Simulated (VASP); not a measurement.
# Cs3MgF6: cell size against the level of theory, part 5 of 6

How much does the cell of Cs3MgF6 depend on the functional? The cell is invented: it takes the structure of a Materials Project entry for Cs2NaMgF6 (space group 225 there), with some of its atoms replaced by other elements, volume scaled by an estimate. It may not be a known or stable phase. LASPH is on for some levels and off for others; the table marks which.

VASP 6.6.1, plane waves and PAW; the level of theory is named at each step.

Still holding for the runs below: This run has no spin polarisation. Its electron count is odd, so without a moment it is a metal by construction. The k-mesh is coarse for a metal.

So far. Step 5 (Relaxation with LDA): It ends at 18.74 Å³/atom, -15.9 % from the start, with 0.00 GPa left. The conventional cell has a = 9.085 Å. Step 6 (Relaxation with PBEsol): It ends at 20.49 Å³/atom, -8.0 % from the start, with -0.04 GPa left. The conventional cell has a = 9.359 Å.

### 7. Relaxation with r2SCAN

This step: r2SCAN; plane waves and PAW (Cs_sv, Mg, F); invented cell (VASP 6.6.1).

r2SCAN adds the kinetic-energy density, costs more than a GGA and is run with LASPH.

Contents of INCAR:

```
SYSTEM = Cs3MgF6
PREC = Accurate
ENCUT = 560
EDIFF = 1E-06
NELM = 100
ISMEAR = -1
SIGMA = 0.05
LREAL = .FALSE.
ALGO = Normal
METAGGA = R2SCAN
LASPH = .TRUE.
NBANDS = 45
LORBIT = 11
LWAVE = .FALSE.
LCHARG = .FALSE.
KPAR = 4
IBRION = 2
NSW = 60
ISIF = 3
EDIFFG = -0.01
```

Contents of POSCAR:

```
Cs3MgF6
1.0
    0.0000000000      4.8117987871      4.8117987871
    4.8117987871      0.0000000000      4.8117987871
    4.8117987871      4.8117987871      0.0000000000
Cs Mg F
3 1 6
Direct
    0.0000000000      0.0000000000      0.0000000000
    0.2500000000      0.2500000000      0.2500000000
    0.7500000000      0.7500000000      0.7500000000
    0.5000000000      0.5000000000      0.5000000000
    0.2918141165      0.7081858835      0.7081858835
    0.2918141165      0.7081858835      0.2918141165
    0.7081858835      0.2918141165      0.7081858835
    0.7081858835      0.7081858835      0.2918141165
    0.2918141165      0.2918141165      0.7081858835
    0.7081858835      0.2918141165      0.2918141165
```

Contents of KPOINTS:

```
Automatic mesh
0
Gamma
4 4 4
0 0 0
```

PAW data sets: Cs_sv, Mg and F (PBE family, release 64).

Launch:

```bash
> mpirun -np 4 vasp_std
```

The log of the run:

```text
[banner, memory and clock lines left out]
running    4 mpi-ranks, on    1 nodes
[...]
[... a notice as in an earlier step ...]

 LDA part: xc-table for (None), standard interpolation
 POSCAR, INCAR and KPOINTS ok, starting setup
[...]
entering main loop
       N       E                     dE             d eps       ncg     rms          rms(c)
DAV:   1     0.459734683169E+03    0.45973E+03   -0.37361E+04   720   0.152E+03
DAV:   2    -0.110758700500E+03   -0.57049E+03   -0.56153E+03   951   0.320E+02
DAV:   3    -0.151547626016E+03   -0.40789E+02   -0.40524E+02   808   0.925E+01
DAV:   4    -0.151933633964E+03   -0.38601E+00   -0.38528E+00   875   0.997E+00
[...]
DAV:  13    -0.126457702931E+03   -0.24366E-04   -0.10247E-04   905   0.457E-02    0.154E-02
DAV:  14    -0.126457703583E+03   -0.65172E-06   -0.33820E-05   844   0.273E-02    0.400E-03
DAV:  15    -0.126457703504E+03    0.79053E-07   -0.24728E-06   695   0.793E-03
   1 F= -.12645770E+03 E0= -.12638829E+03  d E =-.126458E+03
[... from here on, the cycles between the ionic steps are left out ...]
   2 F= -.12651989E+03 E0= -.12645165E+03  d E =-.621833E-01
   3 F= -.12652358E+03 E0= -.12645572E+03  d E =-.658788E-01
   4 F= -.12652358E+03 E0= -.12645574E+03  d E =-.658735E-01
   5 F= -.12652640E+03 E0= -.12645905E+03  d E =-.282541E-02
   6 F= -.12652918E+03 E0= -.12646389E+03  d E =-.560609E-02
[...]
reached required accuracy - stopping structural energy minimisation
```

Wall time 14 min (4 MPI ranks of Intel Xeon Platinum 8488C (Sapphire Rapids), shared host); peak memory 2.1 GiB.

From OUTCAR (step 7):

```text
  Total        0.0484175      0.0484175      0.0484175      0.0000000      0.0000000     -0.0000000
  in kB        0.3704680      0.3704680      0.3704680      0.0000000      0.0000000     -0.0000000
  external PRESSURE =       0.3704680 kB  Pullay stress =       0.0000000 kB

 POSITION                                       TOTAL-FORCE (eV/Angst)
 -----------------------------------------------------------------------------------
      4.71314      4.71314      9.42629        -0.000000      0.000000      0.000000
      2.35657      2.35657      2.35657        -0.000000      0.000000      0.000000
      7.06972      7.06972      7.06972        -0.000000     -0.000000      0.000000
      4.71314      4.71314      4.71314        -0.000000     -0.000000      0.000000
      6.67826      4.71314      4.71314        -0.009528      0.000000      0.000000
      4.71314      2.74803      4.71314        -0.000000      0.009528     -0.000000
      4.71314      6.67826      4.71314        -0.000000     -0.009528      0.000000
      4.71314      4.71314      6.67826        -0.000000      0.000000     -0.009528
      4.71314      4.71314      2.74803        -0.000000      0.000000      0.009528
      2.74803      4.71314      4.71314         0.009528      0.000000     -0.000000
 -----------------------------------------------------------------------------------
    total drift:                               -0.000000     -0.000000     -0.000000

  FREE ENERGIE OF THE ION-ELECTRON SYSTEM (eV)
  ---------------------------------------------------
  free  energy   TOTEN  =      -126.5291830559 eV

  energy  without entropy=     -126.3985870115  energy(sigma->0) =     -126.46388503

[... 2 parts as in an earlier step ...]

[... 2 further parts left out ...]
[key lines of the parts left out:]
E-fermi :  -2.5576
```

Step by step:

```
step  energy less that of the first step (eV)  largest force (eV/Å)  pressure (GPa)  volume (Å³)
   1                                   0.0000                0.2424           -1.70       222.82
   2                                  -0.0622                0.0092           -0.54       215.28
   3                                  -0.0659                0.0908           -0.16       213.12
   4                                  -0.0659                0.0984           -0.12       212.93
   5                                  -0.0687                0.0706           -0.08       212.04
   6                                  -0.0715                0.0095            0.04       209.39
```

```
conventional cell, symmetrised  before  after  change
                         a (Å)   9.624  9.426  -2.1 %
                         b (Å)   9.624  9.426  -2.1 %
                         c (Å)   9.624  9.426  -2.1 %
              volume (Å³/atom)   22.28  20.94  -6.0 %
```

The relaxed structure:

```xyz
10
Lattice="0.0000 4.7131 4.7131 4.7131 0.0000 4.7131 4.7131 4.7131 0.0000" Properties=species:S:1:pos:R:3 pbc="T T T"
Cs    0.0000    0.0000    0.0000
Cs    2.3566    2.3566    2.3566
Cs    7.0697    7.0697    7.0697
Mg    4.7131    4.7131    4.7131
F     6.6783    4.7131    4.7131
F     4.7131    2.7480    4.7131
F     4.7131    6.6783    4.7131
F     4.7131    4.7131    6.6783
F     4.7131    4.7131    2.7480
F     2.7480    4.7131    4.7131
```

It ends at 20.94 Å³/atom, -6.0 % from the start, with 0.04 GPa left. The conventional cell has a = 9.426 Å.

### 8. Relaxation with PBE + D3(BJ)

This step: PBE with D3(BJ); plane waves and PAW (Cs_sv, Mg, F); invented cell (VASP 6.6.1).

A dispersion term adds the long-range attraction that semilocal functionals lack. D3 with Becke-Johnson damping keeps a finite attraction at short range.

INCAR, as its differences from that of step 7:

```diff
@@ -9,4 +9,4 @@
 ALGO = Normal
-METAGGA = R2SCAN
-LASPH = .TRUE.
+GGA = PE
+IVDW = 12
 NBANDS = 45
```

POSCAR is that of step 7.

KPOINTS is that of step 7.

Launch:

```bash
> mpirun -np 4 vasp_std
```

The log of the run:

```text
[... set-up lines as in an earlier step ...]
 entering main loop
       N       E                     dE             d eps       ncg     rms          rms(c)
[... 16 cycles as in an earlier step ...]
   1 F= -.42882990E+02 E0= -.42813419E+02  d E =-.428830E+02
[...]
2 F= -.42891856E+02 E0= -.42822741E+02  d E =-.886568E-02
[...]
3 F= -.42893006E+02 E0= -.42824134E+02  d E =-.100159E-01
[...]
4 F= -.42894247E+02 E0= -.42825592E+02  d E =-.124096E-02
[...]
5 F= -.42895350E+02 E0= -.42827337E+02  d E =-.234397E-02
[...]
reached required accuracy - stopping structural energy minimisation
```

It took 3.2 min on 4 MPI ranks; peak memory 1.9 GiB.

From OUTCAR (step 8):

```text
 Edisp (eV)   -1.22940

 Edisp (eV)   -1.23578

  Total      -0.02262    -0.02262    -0.02262    -0.00000     0.00000    -0.00000
  in kB      -0.16728    -0.16728    -0.16728    -0.00000     0.00000    -0.00000
  external pressure =       -0.17 kB  Pullay stress =        0.00 kB

 POSITION                                       TOTAL-FORCE (eV/Angst)
 -----------------------------------------------------------------------------------
      0.00000      0.00000      0.00000         0.000000      0.000000      0.000000
      2.38334      2.38334      2.38334         0.000000      0.000000      0.000000
      7.15002      7.15002      7.15002        -0.000000      0.000000      0.000000
      4.76668      4.76668      4.76668         0.000000      0.000000      0.000000
      6.75869      4.76668      4.76668        -0.003593      0.000000      0.000000
      4.76668      2.77467      4.76668         0.000000      0.003593     -0.000000
      4.76668      6.75869      4.76668         0.000000     -0.003593      0.000000
      4.76668      4.76668      6.75869         0.000000      0.000000     -0.003593
      4.76668      4.76668      2.77467         0.000000      0.000000      0.003593
      2.77467      4.76668      4.76668         0.003593      0.000000     -0.000000
 -----------------------------------------------------------------------------------
    total drift:                                0.000000      0.000000      0.000000

  FREE ENERGIE OF THE ION-ELECTRON SYSTEM (eV)
  ---------------------------------------------------
  free  energy   TOTEN  =       -42.8953500381 eV

  energy  without entropy=      -42.7593235231  energy(sigma->0) =      -42.82733678

[... 2 parts as in an earlier step ...]

[... 2 further parts left out ...]
[key lines of the parts left out:]
E-fermi :  -2.1918
```

It ends at 21.66 Å³/atom, -2.8 % from the start, with -0.02 GPa left. The conventional cell has a = 9.533 Å. Against plain PBE, the dispersion term moves a by -1.3 %.

### 9. Relaxation with optPBE-vdW

This step: optPBE-vdW; plane waves and PAW (Cs_sv, Mg, F); invented cell (VASP 6.6.1).

optPBE-vdW pairs nonlocal correlation with a PBE-like exchange and tends to long distances. LUSE_VDW switches on a nonlocal correlation term for dispersion.

INCAR, as its differences from that of step 8:

```diff
@@ -9,4 +9,6 @@
 ALGO = Normal
-GGA = PE
-IVDW = 12
+GGA = OR
+AGGAC = 0
+LUSE_VDW = .TRUE.
+LASPH = .TRUE.
 NBANDS = 45
```

POSCAR is that of step 8.

KPOINTS is that of step 8.

Launch:

```bash
> mpirun -np 4 vasp_std
```

The log of the run:

```text
[banner, memory and clock lines left out]
running    4 mpi-ranks, on    1 nodes
[...]
|                                                                             |
|               ----> ADVICE to this user running VASP <----                  |
|                                                                             |
|     You have switched on vdW-DFT.                                           |
|     This routine was written and supplied by Jiri Klimes. We recommend      |
|     that you carefully read and cite the following publications:            |
|       J. Klimes, D.R. Bowler, A. Michelides                                 |
|          J. Phys.: Cond Matt. 22 022201 (2010)                              |
|       J. Klimes, D.R. Bowler, A. Michelides                                 |
|          Phys. Rev. B. 83, 195131 (2011)                                    |
|     and references therein.                                                 |
|                                                                             |

[...]
POSCAR, INCAR and KPOINTS ok, starting setup
[...]
entering main loop
       N       E                     dE             d eps       ncg     rms          rms(c)
DAV:   1     0.575464573664E+03    0.57546E+03   -0.36620E+04   720   0.149E+03
DAV:   2     0.143494480428E+02   -0.56112E+03   -0.55262E+03   951   0.312E+02
DAV:   3    -0.258781851995E+02   -0.40228E+02   -0.39964E+02   808   0.910E+01
DAV:   4    -0.262714090582E+02   -0.39322E+00   -0.39258E+00   883   0.101E+01
[...]
DAV:  14    -0.208221806553E+02   -0.69268E-05   -0.62961E-05   865   0.252E-02    0.989E-03
DAV:  15    -0.208221780535E+02    0.26018E-05   -0.11183E-05   839   0.149E-02    0.174E-03
DAV:  16    -0.208221781615E+02   -0.10805E-06   -0.21229E-06   631   0.548E-03
   1 F= -.20822178E+02 E0= -.20752548E+02  d E =-.208222E+02
[... from here on, the cycles between the ionic steps are left out ...]
   2 F= -.20824801E+02 E0= -.20755422E+02  d E =-.262304E-02
   3 F= -.20825021E+02 E0= -.20755742E+02  d E =-.284312E-02
   4 F= -.20825020E+02 E0= -.20755748E+02  d E =-.284205E-02
   5 F= -.20825252E+02 E0= -.20756062E+02  d E =-.232265E-03
   6 F= -.20825430E+02 E0= -.20756399E+02  d E =-.410016E-03
[...]
reached required accuracy - stopping structural energy minimisation
```

Run time: 26 min. Hardware: 4 MPI ranks; peak memory 4.8 GiB.

From OUTCAR (step 9):

```text
  Total        0.0169416      0.0169416      0.0169416     -0.0000000      0.0000000     -0.0000000
  in kB        0.1234711      0.1234711      0.1234711     -0.0000000      0.0000000     -0.0000000
  external PRESSURE =       0.1234711 kB  Pullay stress =       0.0000000 kB

 POSITION                                       TOTAL-FORCE (eV/Angst)
 -----------------------------------------------------------------------------------
      0.00000      4.79023      4.79023         0.000000      0.000000     -0.000000
      2.39511      2.39511      2.39511        -0.000000     -0.000000     -0.000000
      7.18534      7.18534      7.18534         0.000000      0.000000     -0.000000
      4.79023      4.79023      4.79023         0.000000      0.000000     -0.000000
      6.78629      4.79023      4.79023         0.003878      0.000000     -0.000000
      4.79023      2.79417      4.79023         0.000000     -0.003878      0.000000
      4.79023      6.78629      4.79023         0.000000      0.003878     -0.000000
      4.79023      4.79023      6.78629         0.000000      0.000000      0.003878
      4.79023      4.79023      2.79417         0.000000      0.000000     -0.003878
      2.79417      4.79023      4.79023        -0.003878      0.000000      0.000000
 -----------------------------------------------------------------------------------
    total drift:                               -0.000000     -0.000000     -0.000000

  FREE ENERGIE OF THE ION-ELECTRON SYSTEM (eV)
  ---------------------------------------------------
  free  energy   TOTEN  =       -20.8254302237 eV

  energy  without entropy=      -20.6873682476  energy(sigma->0) =      -20.75639924

[... 2 parts as in an earlier step ...]

[... 2 further parts left out ...]
[key lines of the parts left out:]
E-fermi :  -2.4113
```

It ends at 21.98 Å³/atom, -1.3 % from the start, with 0.01 GPa left. The conventional cell has a = 9.580 Å.

### 10. Relaxation with TPSS + D4

This step: TPSS with D4; plane waves and PAW (Cs_sv, Mg, F); invented cell (VASP 6.6.1).

TPSS is an older meta-GGA. D4 lets the coefficients depend on atomic charges too.

INCAR, as its differences from that of step 9:

```diff
@@ -9,5 +9,4 @@
 ALGO = Normal
-GGA = OR
-AGGAC = 0
-LUSE_VDW = .TRUE.
+METAGGA = TPSS
+IVDW = 13
 LASPH = .TRUE.
```

POSCAR is that of step 9.

KPOINTS is that of step 9.

Launch:

```bash
> mpirun -np 4 vasp_std
```

The log of the run:

```text
[... set-up lines as in an earlier step ...]
 entering main loop
       N       E                     dE             d eps       ncg     rms          rms(c)
DAV:   1     0.556477230609E+03    0.55648E+03   -0.36871E+04   720   0.152E+03
DAV:   2    -0.532191864324E+02   -0.60970E+03   -0.59865E+03   980   0.391E+02
DAV:   3    -0.100932132764E+03   -0.47713E+02   -0.47398E+02   808   0.111E+02
DAV:   4    -0.101536034215E+03   -0.60390E+00   -0.60201E+00   904   0.148E+01
[...]
DAV:  15    -0.847985067769E+02   -0.35462E-05   -0.76695E-06   838   0.147E-02    0.710E-03
DAV:  16    -0.847985101677E+02   -0.33908E-05   -0.21748E-05   750   0.281E-02    0.193E-03
DAV:  17    -0.847985100803E+02    0.87380E-07   -0.41564E-07   643   0.347E-03
   1 F= -.85903104E+02 E0= -.85833665E+02  d E =-.859031E+02
[... from here on, the cycles between the ionic steps are left out ...]
   2 F= -.85912737E+02 E0= -.85843648E+02  d E =-.963215E-02
   3 F= -.85913431E+02 E0= -.85844459E+02  d E =-.103262E-01
   4 F= -.85913431E+02 E0= -.85844468E+02  d E =-.103261E-01
   5 F= -.85913634E+02 E0= -.85844718E+02  d E =-.203600E-03
   6 F= -.85913853E+02 E0= -.85845089E+02  d E =-.422703E-03
[...]
reached required accuracy - stopping structural energy minimisation
```

It took 14 min on 4 MPI ranks; peak memory 2.1 GiB; 55 min of CPU time.

Parts of OUTCAR (step 10):

```text
  Edisp (eV):   -1.12691

  Total       0.00539     0.00539     0.00539    -0.00000    -0.00000     0.00000
  in kB       0.03963     0.03963     0.03963    -0.00000    -0.00000     0.00000
  external pressure =        0.04 kB  Pullay stress =        0.00 kB

 POSITION                                       TOTAL-FORCE (eV/Angst)
 -----------------------------------------------------------------------------------
      4.77715      9.55431      4.77715        -0.000000      0.000000      0.000000
      2.38858      2.38858      2.38858         0.000000      0.000000      0.000000
      7.16573      7.16573      7.16573        -0.000000      0.000000      0.000000
      4.77715      4.77715      4.77715         0.000000      0.000000      0.000000
      6.76320      4.77715      4.77715         0.000662      0.000000      0.000000
      4.77715      2.79111      4.77715         0.000000     -0.000662      0.000000
      4.77715      6.76320      4.77715         0.000000      0.000662      0.000000
      4.77715      4.77715      6.76320         0.000000      0.000000      0.000662
      4.77715      4.77715      2.79111         0.000000      0.000000     -0.000662
      2.79111      4.77715      4.77715        -0.000662      0.000000      0.000000
 -----------------------------------------------------------------------------------
    total drift:                                0.000000      0.000000      0.000000

  FREE ENERGIE OF THE ION-ELECTRON SYSTEM (eV)
  ---------------------------------------------------
  free  energy   TOTEN  =       -85.9138532494 eV

  energy  without entropy=      -85.7763246538  energy(sigma->0) =      -85.84508895

[... 2 parts as in an earlier step ...]

[... 2 further parts left out ...]
[key lines of the parts left out:]
E-fermi :  -2.3196
```

It ends at 21.80 Å³/atom, -2.1 % from the start, with 0.00 GPa left. The conventional cell has a = 9.554 Å.

[end of part 5 of 6]

[Lines on the potential files, build, host, timing and source positions are cut from VASP's logs without a mark.]

[Logs are printed without paths, hosts, clocks, repeated set-up lines and the standing remarks that a program may print on its own settings, such as how far it seeks lower states.]

[Hosts, paths, dates, database ids (printed as entryN), source tags and the programs' standing remarks are cut or masked in the printed files.]

[A measured line is paired with the nearest computed mode of its activity, which favours agreement.]

[In band tables of VASP the shares of atoms and orbitals are scaled to a sum of 1 inside the atoms' spheres.]
